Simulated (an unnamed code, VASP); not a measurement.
# Ta16HC: VASP beside the unnamed code

Wanted: the spread between two codes on one cell, functional and k mesh. Of the first pair: The structure shown is the start of the unnamed-code relaxation below; VASP solves that cell, so the two are compared at the walk's first step.

Method: plane waves, with VASP 6.6.1 beside it; PBE, in the unnamed code.

## (1) Starting point

The cell holds 18 atoms: 1 H, 1 C and 16 Ta. Cell: a = 6.620 Å, b = 5.733 Å, c = 24.122 Å, α = 90.0°, β = 90.0°, γ = 54.7°. It derives from Ta. As first built, before any earlier steps moved the atoms or strained the cell (in the runner's words): kind adsorbate; added CH; site longbridge; coverage_ml 0.25; cell 2x2; faces one. Vacuum lies along c.

## (2) the unnamed code: relaxation, PBE

The unnamed code runs on its default PAW (the set named soft_2) files.

The two programs are compared at the cell with which this relaxation starts, whose forces are those of its first step.

Contents of input.yaml:

```yaml
crystal:
  lattice:
    - [6.62, 0.0, 0.0]
    - [3.31, 4.6810468915, 0.0]
    - [0.0, 0.0, 24.1215703372]
  atoms:
    - { symbol: H, position: [0.250100076, 0.0, 0.689074969] }
    - { symbol: C, position: [0.252558605, 0.0, 0.643472631] }
    - { symbol: Ta, position: [0.0, 0.0, 0.602015961] }
    - { symbol: Ta, position: [0.5, 0.0, 0.602015961] }
    - { symbol: Ta, position: [0.0, 0.5, 0.602015961] }
    - { symbol: Ta, position: [0.5, 0.5, 0.602015961] }
    - { symbol: Ta, position: [0.75, 0.5, 0.504985651] }
    - { symbol: Ta, position: [0.25, 0.5, 0.504985651] }
    - { symbol: Ta, position: [0.75, 0.0, 0.504985651] }
    - { symbol: Ta, position: [0.25, 0.0, 0.504985651] }
    - { symbol: Ta, position: [0.0, 0.0, 0.407955341] }
    - { symbol: Ta, position: [0.5, 0.0, 0.407955341] }
    - { symbol: Ta, position: [0.0, 0.5, 0.407955341] }
    - { symbol: Ta, position: [0.5, 0.5, 0.407955341] }
    - { symbol: Ta, position: [0.75, 0.5, 0.310925031] }
    - { symbol: Ta, position: [0.25, 0.5, 0.310925031] }
    - { symbol: Ta, position: [0.75, 0.0, 0.310925031] }
    - { symbol: Ta, position: [0.25, 0.0, 0.310925031] }
kpoints:
  mp_grid: { grid: [6, 6, 1] }
scf:
  occupations: { method: fermi_dirac, width: 0.05 }
  n_extra_bands: 14
hamiltonian:
  xc: pbe
  pseudopotentials: { kind: paw }
output:
  forces: true
  write_potential: true
  volumetric_format: []
efield:
  axis: 3
  dipole_correction: true
relax:
  f_tol: 0.03
  max_steps: 45
  constraints: [{ sites: [10, 11, 12, 13, 14, 15, 16, 17] }]
```

Run with:

```bash
> dft run input.yaml --threads 8 --pin off --max-ram 20480MiB --backend cpu --events-out ev --progress --plain --runs-dir out
```

Numbers of over 12 decimals in the logs are rounded to 6 here.

The log of the run:

```text
scf.n_extra_bands = 14 over 107 filled bands (N_el = 213.0): the run solves 121 bands
Engine: dft, aarch64-unknown-linux-gnu
Pseudopotentials: kind: paw
Pseudopotential: H, paw, valence charge 1, recommended cutoff 420 eV (normal), H.paw
Pseudopotential: C, paw, valence charge 4, recommended cutoff 420 eV (normal), C.paw
Pseudopotential: Ta, paw, valence charge 13, recommended cutoff 420 eV (normal), Ta.paw
Functional definition: PBE
  parameter kappa = 0.804
  parameter beta = 0.066725
  exchange = pbe_x(kappa = kappa, mu = beta*pi^2/3)
  correlation = pbe_c(beta = beta)
Crystal: 18 atoms, lattice volume = 747.492 Å³
Basis set: ecut = 420 eV, 14665 PW (Γ), exchange–correlation on 90×80×324 points (8 copies of the dense FFT grid, shifted against one another)
Bands: 121, of which v1, the nominal top of the filled ones, is band 107 counted from 1 (106 counted from 0)
Symmetry: 2 space group operations
Space group: Cm (ITA 8), of the structure as read, at distance tolerance 9.1e-5 Å
k-points: 13 of 36 (time reversal used)
Non-local potential: H, projectors of the file, l = 0: 2, l = 1: 1
Non-local potential: C, projectors of the file, l = 0: 2, l = 1: 2, l = 2: 1
Non-local potential: Ta, projectors of the file, l = 0: 3, l = 1: 2, l = 2: 2, l = 3: 1
PAW form: soft (Blöchl's): semilocal exchange-correlation on the pseudo side does not see the compensation charge
PAW one-centre angular grid: H, 110 points (default); XC on 64 Gauss nodes
PAW one-centre angular grid: C, 110 points (default); XC on 64 Gauss nodes
PAW one-centre angular grid: Ta, 590 points (default); XC on 64 Gauss nodes
Initial density: superposition of atomic densities (neutral atoms: chi_scale 0, normalization atom), corrected by the library's trained network
Initial wavefunctions: pseudopotential atomic-orbital guess
Functional: x = pbe(κ = 0.804, μ = 0.219515), c = pbe(β = 0.066725)
SCF iter   1: F=—  HF=-159173.900335 eV  |F-HF|=—  |Δ(HF+E_count)|=         —  Δρ=5.64e-3  dr2=3.58e0  ethr=1.77e-3  p=0.107 e·Å  D=2.60e-2 V/Å  ΔV_dip=-0.63 eV  dr2_dipole=3.10e-3  V_vac-E_F(+/−)=4.33/4.96 eV  ⟨swp⟩=10.5  Hψ=8083  notcnv=0  defer=4
efield: sawtooth ramp at fractional position 0.9500 (placed from the atoms, in the widest stretch of the axis that holds none; the zero of the levels goes with the place), width 0.1000; the density the first Hamiltonian is built on has a dipole p = 0.107 e·Å; the dipole correction subtracts the counter field D = 2.60e-2 V/Å, which shifts the + side's vacuum level by -0.63 eV against the − side's; the planar-averaged density in the ramp window peaks in size at 5.3e-5 e/Å³
preconditioner: auto → LDOS  [metal: Δε(μ)=0.009 eV  Ē_g=3.508 eV  σ=0.050 eV  W_gap=0.04  n_scr=120 (ndim 8)  ℏωp=12.5 eV  f_vac=0.523  D(μ)=24.71/eV (n_scr^D=186)  β→1.0]
SCF iter   2: F=—  HF=-159173.771720 eV  |F-HF|=—  |Δ(HF+E_count)|=   1.29e-1  Δρ=1.87e-3  dr2=4.20e-2  ethr=1.68e-3  p=0.109 e·Å  D=2.63e-2 V/Å  ΔV_dip=-0.63 eV  dr2_dipole=1.38e-4  V_vac-E_F(+/−)=4.17/4.80 eV  ⟨swp⟩=2.6  Hψ=1919  notcnv=0  defer=13
SCF iter   3: F=—  HF=-159173.772861 eV  |F-HF|=—  |Δ(HF+E_count)|=   1.14e-3  Δρ=7.14e-4  dr2=1.40e-2  ethr=1.97e-5  p=0.111 e·Å  D=2.68e-2 V/Å  ΔV_dip=-0.65 eV  dr2_dipole=3.10e-4  V_vac-E_F(+/−)=4.16/4.81 eV  ⟨swp⟩=2.7  Hψ=3054  notcnv=0  defer=18
SCF iter   4: F=—  HF=-159173.771921 eV  |F-HF|=—  |Δ(HF+E_count)|=   9.40e-4  Δρ=2.41e-4  dr2=1.23e-3  ethr=6.58e-6  p=0.111 e·Å  D=2.70e-2 V/Å  ΔV_dip=-0.65 eV  dr2_dipole=1.03e-5  V_vac-E_F(+/−)=4.15/4.80 eV  ⟨swp⟩=2.0  Hψ=2558  notcnv=0  defer=18
SCF iter   5: F=—  HF=-159173.771801 eV  |F-HF|=—  |Δ(HF+E_count)|=   1.20e-4  Δρ=8.18e-5  dr2=1.42e-4  ethr=5.78e-7  p=0.112 e·Å  D=2.71e-2 V/Å  ΔV_dip=-0.65 eV  dr2_dipole=5.47e-6  V_vac-E_F(+/−)=4.15/4.80 eV  ⟨swp⟩=2.8  Hψ=2732  notcnv=0  defer=18
SCF iter   6: F=-159173.771802 eV  HF=-159173.771815 eV  |F-HF|=1.29e-5  |Δ(HF+E_count)|=   1.38e-5  Δρ=3.50e-5  dr2=2.13e-5  ethr=1.06e-8  p=0.112 e·Å  D=2.72e-2 V/Å  ΔV_dip=-0.66 eV  dr2_dipole=4.79e-7  V_vac-E_F(+/−)=4.14/4.80 eV  ⟨swp⟩=12.9  Hψ=16343  notcnv=0
SCF 1 converged in 6 iterations: F = -159173.771802 eV  dr2 = 2.13e-5
  greatest PAW one-centre occupation: 1.000 electrons in one spin orbital (limit 2), on the Ta atom at site 3 (counted from 0), in its partial waves of l = 0
relax step   1: F+E_penalty+E_count = -159173.77180178 eV  Δ(F+E_penalty+E_count) = +0.000e0 eV  max|allowed force component| = 3.707e0 eV/Å  Δτ_max = 0.0000 Å  (6 SCF iters, dr2 threshold 2.25e-5 eV, accepted)
Initial density: handed on by an earlier stage of this run
Initial wavefunctions: those handed on with the density
iter 1 solved again at ethr=8.38e-4 eV; its pass at ethr=3.10e-3 eV (dr2=1.78e0 eV) is discarded
[...]
NSCF: frozen V_eff on 13 k-points
the band table was solved once a step of the walk had ended and its energy, with any forces and stress, was formed, with the checks that follow a solve (7840 applications of the Hamiltonian). They found nothing against the state; the energy, forces and stress were not computed again (output.eigenvalues in the input reference)
SCF converged after 6 iterations
Free energy (F): -159174.508849 eV
Harris-Foulkes:  -159174.508849 eV  (|F-HF|=2.53e-9)
Internal energy: -159174.301617 eV  (E = F + TS)
E sigma→0 (E₀):  -159174.405233 eV
Entropy (-TS):   -0.207233 eV (-11.513 meV/atom)
Fermi energy:    4.696803 eV
Dipole field:    D = 0.019200 V/Å  (p = 0.079311 e·Å, saw-weighted, corrected)
Work function:   Φ+ = 4.3484 eV   Φ− = 4.8114 eV
Levels:          The Fermi level and band energies are counted from a zero that moves with the ramp; work functions are not
--- Per-component energies (eV) ---
  E_band       = -4589.213286
  E_kinetic    = 5935.117286
  E_local      = -207814.031896  (includes V_loc(G=0)·N_el)
  E_nonlocal   = 265.666764
  E_hartree    = 101074.585090
  E_xc         = -3538.972356
  E_vxc        = -3317.843624  (∫ρ·V_xc dr)
  E_paw        = -134443.383819  (= ΣΔE_a)
  E_vpaw       = -1811.148929  (= ΣTr[D̂ρ^β])
  E_aug_tail   = 0.000967  (compensation charges beyond the density's cutoff)
  E_efield     = 0.000761  (sawtooth field / dipole correction)
  E_vefield    = 3.872037  (∫n·V_field dr)
  E_ewald      = 79346.715586
  E_smearing   = -0.207233  (= −TS)
  E_closure    = -0.000000  (closes the sum)
  Σ components = -159174.508849   (vs F -159174.508849, Δ=0.00e0)
--- Forces (eV/Å), atoms counted from 1 ---
  atom   1  H      0.00672973     0.00000000    -0.01068831
  atom   2  C     -0.02832451     0.00000000     0.01110083
  atom   3  Ta     0.01547078     0.00000000     0.00287573
  atom   4  Ta     0.00378182     0.00000000    -0.01030385
  atom   5  Ta    -0.00090680    -0.00231490     0.00443522
  atom   6  Ta    -0.00090680     0.00231490     0.00443522
  atom   7  Ta     0.00154112     0.00413072     0.00406669
  atom   8  Ta     0.00154112    -0.00413072     0.00406669
  atom   9  Ta     0.00051454     0.00000000    -0.00523607
  atom  10  Ta    -0.00050000     0.00000000    -0.00930849
  atom  11  Ta    -0.03005935     0.00000000    -0.50936933
  atom  12  Ta     0.03251444     0.00000000    -0.50760186
  atom  13  Ta    -0.00059087    -0.01572483    -0.35441683
  atom  14  Ta    -0.00059087     0.01572483    -0.35441683
  atom  15  Ta     0.00024441     0.00087904     0.44582673
  atom  16  Ta     0.00024441    -0.00087904     0.44582673
  atom  17  Ta     0.00003780     0.00000000     0.38199194
  atom  18  Ta    -0.00085761     0.00000000     0.45670811
  max |Σ_I F_I| component: 1.17e-4 eV/Å
--- Band table (eV; the first three rows and the last of 13) ---
  k-point 0: bands = [... 103 lower, 4.8149, 4.9105, 5.0967, 5.1912, 5.2694, 5.2930, 5.8410, 5.8843, ... 10 higher]
  k-point 1: bands = [... 103 lower, 4.6652, 4.9005, 4.9389, 5.2553, 5.2823, 5.3506, 5.4020, 5.4210, ... 10 higher]
  k-point 2: bands = [... 103 lower, 4.6457, 4.7300, 4.7555, 4.8995, 4.9487, 4.9976, 5.0259, 5.1363, ... 10 higher]
  k-point 12: bands = [... 103 lower, 4.1809, 4.2691, 4.2990, 4.3419, 4.4192, 4.5228, 4.6583, 4.6983, ... 10 higher]
--- Relaxed structure (5 steps of the walk, 5 accepted, 0 SCFs on fresh bases) ---
  F+E_penalty+E_count = -159174.50884943 eV   max|allowed force component| = 2.832e-2 eV/Å
  atoms:
    - { symbol: H, position: [0.248720, 0.0, 0.696738] }
    - { symbol: C, position: [0.250462, 0.0, 0.650848] }
    - { symbol: Ta, position: [-0.011200, 0.0, 0.600160] }
    - { symbol: Ta, position: [0.511436, 0.0, 0.600249] }
    - { symbol: Ta, position: [0.013249, 0.473807, 0.600156] }
    - { symbol: Ta, position: [0.487057, 0.526193, 0.600156] }
    - { symbol: Ta, position: [0.750044, 0.499948, 0.505379] }
    - { symbol: Ta, position: [0.249992, 0.500052, 0.505379] }
    - { symbol: Ta, position: [0.750038, 0.0, 0.503813] }
    - { symbol: Ta, position: [0.250049, 0.0, 0.504759] }
    - { symbol: Ta, position: [0.0, 0.0, 0.407955341] }
    - { symbol: Ta, position: [0.5, 0.0, 0.407955341] }
    - { symbol: Ta, position: [0.0, 0.5, 0.407955341] }
    - { symbol: Ta, position: [0.500000, 0.5, 0.407955341] }
    - { symbol: Ta, position: [0.75, 0.5, 0.310925031] }
    - { symbol: Ta, position: [0.25, 0.5, 0.310925031] }
    - { symbol: Ta, position: [0.750000, 0.0, 0.310925031] }
    - { symbol: Ta, position: [0.25, 0.0, 0.310925031] }
```

Run time: 73 s. Hardware: 8 threads of Arm Neoverse V2, shared host; peak memory 3.5 GiB.

(Continued in part 2 of 3.)

[Lines on the potential files, build, host, timing and source positions are cut from VASP's logs without a mark.]

[Logs are printed without paths, hosts, clocks, repeated set-up lines and the standing remarks that a program may print on its own settings, such as how far it seeks lower states.]

[Hosts, paths, dates, database ids (printed as entryN), source tags and the programs' standing remarks are cut or masked in the printed files.]

[VASP runs that did not converge can be left out without a line of their own.]
